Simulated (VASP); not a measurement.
Consider the following.

```xyz
3
Lattice="1.7701 -3.0659 0.0000 1.7701 3.0659 0.0000 0.0000 0.0000 6.5594" Properties=species:S:1:pos:R:3 pbc="T T T"
Ti     0.1000     0.0000     0.0000
Se     1.7701     1.0220     1.5493
Se     1.7701    -1.0220     5.0101
```

Level of theory: PBE GGA, VASP's PBE PAW potentials (set 64) (plane waves; VASP). Numerical set-up: 480 eV cut-off, 10×10×4 Γ-centred mesh, first-order Methfessel-Paxton smearing of 0.10 eV, potentials Ti_sv Se.

Without a dispersion term in the relaxation, distances and binding between the weakly bound layers, chains or molecules are unreliable, and so is what depends on them.

Task: Which forces act on the atoms, in eV/Å?

Result: 
| atom | Fx | Fy | Fz |
|---|---|---|---|
| Ti1 | -0.279 | 0.000 | 0.000 |
| Se2 | 0.140 | 0.024 | 0.045 |
| Se3 | 0.140 | -0.024 | -0.045 |

Task: Give the stress tensor in GPa (positive for a compressed cell).

Result: 
```
0.31  0.00  0.00
0.00  0.33  0.18
0.00  0.18  0.46
```
The pressure is its mean diagonal, 0.37 GPa.

The compound is TiSe2 in the 1T layered structure. This cell was strained or had an atom moved on purpose.
